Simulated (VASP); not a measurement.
Calculation: LDA (Ceperley-Alder, Perdew-Zunger), VASP's LDA PAW potentials (set 64) (plane waves; VASP 6.6.1).

The input files of a VASP run:

POSCAR:
```
TiN
1
    0.0000000000     2.0881107321     2.0881107321
    2.0881107321     0.0000000000     2.0881107321
    2.0881107321     2.0881107321     0.0000000000
Ti N
1 1
Direct
  0.0000000000   0.0000000000   0.0000000000
  0.5000000000   0.5000000000   0.5000000000
```

KPOINTS:
```
Automatic mesh
0
Gamma
17 17 17
0 0 0
```

### INCAR
```
SYSTEM=TiN
PREC=Accurate; ENCUT=520; LREAL=.FALSE.
LASPH=.TRUE.
EDIFF=1E-7; NELM=100; ALGO=Normal
LMAXMIX=4
ISMEAR=-5
ISIF=2
LWAVE=.FALSE.; LCHARG=.TRUE.; LORBIT=11
NEDOS=601
```

POTCAR, in this order: Ti_sv N (LDA.64 set). Program: vasp_std.

What VASP printed:

### OSZICAR
```
       N       E                     dE             d eps       ncg     rms          rms(c)
DAV:   1     0.141753137989E+03    0.14175E+03   -0.89448E+03  3960   0.168E+03
DAV:   2    -0.138884136479E+02   -0.15564E+03   -0.14893E+03  4116   0.419E+02
DAV:   3    -0.261452840850E+02   -0.12257E+02   -0.11996E+02  4808   0.115E+02
DAV:   4    -0.267134321828E+02   -0.56815E+00   -0.56491E+00  5492   0.232E+01
DAV:   5    -0.267272693003E+02   -0.13837E-01   -0.13838E-01  5084   0.328E+00    0.192E+01
DAV:   6    -0.220230024014E+02    0.47043E+01   -0.30809E+01  4724   0.723E+01    0.691E+00
DAV:   7    -0.217126752624E+02    0.31033E+00   -0.32279E+00  4604   0.234E+01    0.524E+00
DAV:   8    -0.217587949516E+02   -0.46120E-01   -0.96240E-01  4240   0.140E+01    0.380E+00
DAV:   9    -0.216770067347E+02    0.81788E-01   -0.21554E-01  4228   0.726E+00    0.102E+00
DAV:  10    -0.216752422606E+02    0.17645E-02   -0.75610E-02  4280   0.419E+00    0.700E-01
DAV:  11    -0.216727617820E+02    0.24805E-02   -0.10681E-02  4248   0.159E+00    0.123E-01
DAV:  12    -0.216726843562E+02    0.77426E-04   -0.95282E-04  6012   0.458E-01    0.384E-02
DAV:  13    -0.216726788167E+02    0.55395E-05   -0.95159E-05  4844   0.137E-01    0.857E-03
DAV:  14    -0.216726787535E+02    0.63168E-07   -0.34274E-06  4444   0.210E-02    0.230E-03
DAV:  15    -0.216726787270E+02    0.26444E-07   -0.23544E-07  4256   0.591E-03
   1 F= -.21672679E+02 E0= -.21672679E+02  d E =0.000000E+00
```

### OUTCAR
```
------------------------ aborting loop because EDIFF is reached ----------------------------------------
  FORCE on cell =-STRESS in cart. coord.  units (eV):
  Direction    XX          YY          ZZ          XY          YZ          ZX
  --------------------------------------------------------------------------------------
  Total       -0.0021472     -0.0021472     -0.0021472      0.0000000      0.0000000      0.0000000
  in kB       -0.1889306     -0.1889306     -0.1889306      0.0000000      0.0000000      0.0000000
  external PRESSURE =      -0.1889306 kB  Pullay stress =       0.0000000 kB
  volume of cell :       18.21
      direct lattice vectors                 reciprocal lattice vectors
     0.000000000  2.088110732  2.088110732    -0.239450903  0.239450903  0.239450903
     2.088110732  0.000000000  2.088110732     0.239450903 -0.239450903  0.239450903
     2.088110732  2.088110732  0.000000000     0.239450903  0.239450903 -0.239450903
 POSITION                                       TOTAL-FORCE (eV/Angst)
 -----------------------------------------------------------------------------------
      0.00000      0.00000      0.00000        -0.000000     -0.000000      0.000000
      2.08811      2.08811      2.08811         0.000000      0.000000     -0.000000
 -----------------------------------------------------------------------------------
    total drift:                                0.000000     -0.000000     -0.000000
  FREE ENERGIE OF THE ION-ELECTRON SYSTEM (eV)
  ---------------------------------------------------
  free  energy   TOTEN  =       -21.6726787270 eV

  energy  without entropy=      -21.6726787270  energy(sigma->0) =      -21.67267873

 total charge

# of ion       s       p       d       tot
------------------------------------------
    1        2.196   6.260   2.052  10.507
    2        1.236   2.506   0.000   3.742
--------------------------------------------------
tot          3.432   8.765   2.052  14.249
```
(Selected blocks of OUTCAR.)

For a metal the tetrahedron method with Blöchl corrections gives inexact stress and forces.

The compound is TiN in the rock salt structure. It was relaxed first. The electron count is odd and the run is not spin-polarised, which forces a metal.
